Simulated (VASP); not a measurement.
Output of a VASP run:

File OSZICAR:
```
...
DAV:   2    -0.608809416623E+01   -0.26656E+03   -0.26352E+03  1139   0.597E+02
DAV:   3    -0.397198129717E+02   -0.33632E+02   -0.33524E+02  1349   0.163E+02
DAV:   4    -0.425266387785E+02   -0.28068E+01   -0.28033E+01  2029   0.384E+01
DAV:   5    -0.425871722952E+02   -0.60534E-01   -0.60529E-01  1375   0.448E+00    0.502E+00
DAV:   6    -0.388723435474E+02    0.37148E+01   -0.23948E+00  1476   0.186E+01    0.313E+00
DAV:   7    -0.368140514387E+02    0.20583E+01   -0.88733E-01  1384   0.925E+00    0.922E-01
DAV:   8    -0.387826526081E+02   -0.19686E+01   -0.11042E+00  1315   0.658E+00    0.548E-01
DAV:   9    -0.378615407463E+02    0.92111E+00   -0.35088E-01  1188   0.404E+00    0.386E-01
DAV:  10    -0.377603931893E+02    0.10115E+00   -0.59011E-02  1293   0.182E+00    0.274E-01
DAV:  11    -0.378689034041E+02   -0.10851E+00   -0.52998E-02  1167   0.150E+00    0.729E-02
DAV:  12    -0.378855357810E+02   -0.16632E-01   -0.17860E-02  1237   0.106E+00    0.599E-02
DAV:  13    -0.378855105190E+02    0.25262E-04   -0.11162E-03  1606   0.241E-01    0.751E-02
DAV:  14    -0.378856458893E+02   -0.13537E-03   -0.16560E-03  1363   0.289E-01    0.222E-02
DAV:  15    -0.378857842516E+02   -0.13836E-03   -0.17993E-04  1351   0.982E-02    0.182E-02
DAV:  16    -0.378858684288E+02   -0.84177E-04   -0.68816E-05  1268   0.627E-02    0.118E-02
DAV:  17    -0.378859311908E+02   -0.62762E-04   -0.57192E-05  1302   0.641E-02    0.572E-03
DAV:  18    -0.378859257101E+02    0.54807E-05   -0.71993E-06  1253   0.202E-02    0.313E-03
DAV:  19    -0.378859289649E+02   -0.32548E-05   -0.20299E-06  1147   0.103E-02    0.111E-03
DAV:  20    -0.378859277454E+02    0.12195E-05   -0.66177E-07   909   0.687E-03    0.588E-04
DAV:  21    -0.378859292121E+02   -0.14667E-05   -0.40064E-07   762   0.476E-03    0.232E-04
DAV:  22    -0.378859286739E+02    0.53827E-06   -0.23904E-07   692   0.441E-03
   1 F= -.37885929E+02 E0= -.37885929E+02  d E =-.378859E+02
       N       E                     dE             d eps       ncg     rms          rms(c)
DAV:   1    -0.378864548879E+02   -0.52568E-03   -0.21699E-02  1492   0.132E+00    0.120E-01
DAV:   2    -0.378861779525E+02    0.27694E-03   -0.73691E-04  1424   0.354E-01    0.702E-02
DAV:   3    -0.378860546108E+02    0.12334E-03   -0.36079E-04  1524   0.228E-01    0.988E-03
DAV:   4    -0.378860639217E+02   -0.93109E-05   -0.10875E-04  1230   0.106E-01    0.666E-03
DAV:   5    -0.378860699861E+02   -0.60644E-05   -0.18165E-05  1190   0.340E-02    0.407E-03
DAV:   6    -0.378860698327E+02    0.15343E-06   -0.62963E-06  1258   0.217E-02
   2 F= -.37886070E+02 E0= -.37886070E+02  d E =-.141159E-03
       N       E                     dE             d eps       ncg     rms          rms(c)
DAV:   1    -0.378880870925E+02   -0.20171E-02   -0.10788E-01  1478   0.295E+00    0.266E-01
DAV:   2    -0.378867135214E+02    0.13736E-02   -0.36544E-03  1423   0.784E-01    0.156E-01
DAV:   3    -0.378860993444E+02    0.61418E-03   -0.17958E-03  1526   0.507E-01    0.220E-02
DAV:   4    -0.378861533677E+02   -0.54023E-04   -0.55128E-04  1230   0.236E-01    0.149E-02
DAV:   5    -0.378861823569E+02   -0.28989E-04   -0.92592E-05  1183   0.771E-02    0.911E-03
DAV:   6    -0.378861838795E+02   -0.15226E-05   -0.32651E-05  1347   0.495E-02    0.234E-03
DAV:   7    -0.378861916425E+02   -0.77630E-05   -0.10074E-05  1230   0.241E-02    0.146E-03
DAV:   8    -0.378861918325E+02   -0.19009E-06   -0.13168E-06   994   0.956E-03
   3 F= -.37886192E+02 E0= -.37886192E+02  d E =-.263159E-03
```

### OUTCAR
```
------------------------ aborting loop because EDIFF is reached ----------------------------------------
  FORCE on cell =-STRESS in cart. coord.  units (eV):
  Direction    XX          YY          ZZ          XY          YZ          ZX
  --------------------------------------------------------------------------------------
  Total        0.0064840      0.0064840     -0.0080663     -0.0000000      0.0000000      0.0000000
  in kB        0.1494964      0.1494965     -0.1859781     -0.0000000      0.0000000      0.0000000
  external PRESSURE =       0.0376716 kB  Pullay stress =       0.0000000 kB
  volume of cell :       69.49
      direct lattice vectors                 reciprocal lattice vectors
     4.110358020  0.000000000  0.000000000     0.243287810  0.140462266  0.000000000
    -2.055179010  3.559674891 -0.000000000    -0.000000000  0.280924531  0.000000000
     0.000000000 -0.000000000  4.749321883    -0.000000000  0.000000000  0.210556375
 POSITION                                       TOTAL-FORCE (eV/Angst)
 -----------------------------------------------------------------------------------
     -0.00000      2.37312      0.00553         0.000000      0.000000      0.007931
      0.00000     -0.00000      2.67774        -0.000000     -0.000000     -0.001289
      2.05518      1.18656      2.03211        -0.000000     -0.000000      0.003802
      0.00000     -0.00000      4.39761        -0.000000      0.000000     -0.010444
 -----------------------------------------------------------------------------------
    total drift:                                0.000597     -0.000343     -0.000475
  FREE ENERGIE OF THE ION-ELECTRON SYSTEM (eV)
  ---------------------------------------------------
  free  energy   TOTEN  =       -37.8861918325 eV

  energy  without entropy=      -37.8861918325  energy(sigma->0) =      -37.88619183

 reached required accuracy - stopping structural energy minimisation
```
(Selected blocks of OUTCAR.)

POSCAR:
```
CaGaGeH
1
    4.1133231679     0.0000000000     0.0000000000
   -2.0566615840     3.5622427845    -0.0000000000
   -0.0000000000    -0.0000000000     4.7335826256
Ca Ga Ge H
1 1 1 1
Direct
  0.3333330000   0.6666670000   0.0010088880
  0.0000000000   1.0000000000   0.5628379520
  0.6666670000   0.3333330000   0.4285404093
  1.0000000000   0.0000000000   0.9264127507
```

Question: Write an INCAR and KPOINTS that could have produced this output.

Answer: Several could match; the one computed here: the input of the run itself, r2SCAN meta-GGA, plane waves, VASP's PBE PAW potentials (set 64).

**KPOINTS**
```
Automatic mesh
0
Gamma
6 6 4
0 0 0
```

### INCAR
```
SYSTEM = CaGaGeH
PREC = Accurate; ENCUT = 400; LREAL = .FALSE.
LASPH = .TRUE.
EDIFF = 1E-6; NELM = 100; ALGO = Normal
LMAXMIX = 4; LMIXTAU = .TRUE.
ISMEAR = 0; SIGMA = 0.05
METAGGA = R2SCAN
IBRION = 2; NSW = 60; ISIF = 3
EDIFFG = -0.02
LWAVE = .FALSE.; LCHARG = .FALSE.
```

POTCAR, in this order: Ca_sv Ga_d Ge_d H (PBE.64 set). Program: vasp_std.

The structure comes from a computed database's CaGaGeH entry (P3m1); how it stands against other phases isn't given here. This run relaxes it. Symmetry was kept, so distortions that lower it aren't found. The start is the result of an earlier pass.
